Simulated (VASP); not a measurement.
A run of VASP 6.6.1 is set up as follows.

File POSCAR:

```
CaLuZrZnO3
1.0
    4.4629360000     -0.0511600000     -0.0607800000
   -0.0428730000      3.7371470000      0.0057060000
   -0.0915260000      0.0102530000      6.7224920000
Lu Zn Ca Zr O
1 1 1 1 3
Direct
    0.4066170000      0.7786430000      0.1987150000
    0.9242490000      0.2423920000      0.1944420000
    0.9396420000      0.8190400000      0.5374640000
    0.4262510000      0.2722030000      0.8027650000
    0.4325070000      0.2712350000      0.5125980000
    0.9226000000      0.3163470000      0.8077300000
    0.4218640000      0.7668030000      0.8175350000
```

File INCAR.step1:

```
SYSTEM = CaLuZrZnO3
PREC     = Accurate       ! precision mode
ENCUT    = 520            ! plane-wave cutoff, eV
ISMEAR   = -1             ! smearing method
SIGMA    = 0.1            ! smearing width, eV
LREAL    = .False.        ! projectors in reciprocal space
LASPH    = .True.         ! aspherical terms in the spheres
NELM     = 100            ! most SCF steps
NBANDS   = 48             ! bands
GGA      = PE             ! functional
ALGO     = Normal         ! electronic algorithm
EDIFF    = 1E-4           ! SCF threshold, eV
LWAVE    = .True.         ! write WAVECAR
LCHARG   = .False.        ! write CHGCAR
```

The input INCAR.step2:

```
SYSTEM = CaLuZrZnO3
PREC     = Accurate       ! precision mode
ENCUT    = 520            ! plane-wave cutoff, eV
EDIFF    = 1E-6           ! SCF threshold, eV
ISMEAR   = -1             ! smearing method
SIGMA    = 0.1            ! smearing width, eV
LREAL    = .False.        ! projectors in reciprocal space
LASPH    = .True.         ! aspherical terms in the spheres
NELM     = 100            ! most SCF steps
ALGO     = Normal         ! electronic algorithm
ISIF     = 2              ! what is computed and relaxed
LWAVE    = .False.        ! write WAVECAR
LCHARG   = .False.        ! write CHGCAR
METAGGA  = R2SCAN         ! meta-GGA
LMIXTAU  = .True.       
NBANDS   = 48             ! bands
ISTART   = 1
```

File KPOINTS:

```
regular mesh
0
Gamma
  4 5 3
  0 0 0
```

Potentials or basis: VASP PAW PBE potentials, release 64 (Lu, Zn, Ca_sv, Zr_sv, O).

Run with:

```bash
$ cat potpaw_PBE.64/Lu/POTCAR potpaw_PBE.64/Zn/POTCAR potpaw_PBE.64/Ca_sv/POTCAR potpaw_PBE.64/Zr_sv/POTCAR potpaw_PBE.64/O/POTCAR > POTCAR
$ cp INCAR.step1 INCAR
$ mpirun -np 1 vasp_std > vasp.out
$ cp INCAR.step2 INCAR
$ mpirun -np 1 vasp_std > vasp.out
```

Question: Estimate the largest force.

Answer: 2.936 eV/Å.

Question: Estimate the band gap on the k mesh.

Answer: None (metal or under the smearing width).

Stress tensor (GPa, compression positive):
```
-2.58  0.98  1.17
 0.98 24.83  0.47
 1.17  0.47  6.57
```

Caveat: the PAW data sets were made with another functional, which shifts forces and pressure a little; an odd number of electrons without spin polarisation forces a metal; a magnetic or distorted state may lie lower. The run has no spin-orbit coupling, so splittings on Lu are missing.

Cost: the r2SCAN single point behind this (7 atoms in its input) needed 8.3 min (wall time) on one MPI rank of Intel Xeon Platinum 8259CL (Skylake/Cascade Lake). The host was shared with other jobs.
